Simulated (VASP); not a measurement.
The cell holds one BN (hex) bilayer, with vacuum along c. Ionisation potential and electron affinity count from the cell's own band edges, surface states included.

Given:

```
BN
1.0
    2.50806     0.00000     0.00000
   -1.25403     2.17204     0.00000
    0.00000     0.00000    19.12081
B N
2 2
Direct
  0.66667   0.33333   0.41390
  0.33333   0.66667   0.58610
  0.33333   0.66667   0.41378
  0.66667   0.33333   0.58622
```

Computed with PBE GGA with D3 dispersion (Becke-Johnson damping), VASP's PBE PAW potentials (set 64) (plane waves; VASP). Numerical set-up: 500 eV cut-off, 12×12×1 Γ-centred mesh, Gaussian smearing of 0.050 eV, potentials B N.

Task: Predict its energy to cut it from the bulk, per area, ionisation potential, electron affinity, band gap (on the k-mesh).

Result: 
| Property | Result |
|---|---|
| energy to cut it from the bulk, per area | 21.2 meV/Å² |
| ionisation potential | 5.88 eV |
| electron affinity | 1.39 eV |
| band gap (on the k-mesh) | 4.49 eV |

The cell is a sheet with vacuum, built from BN (hex).
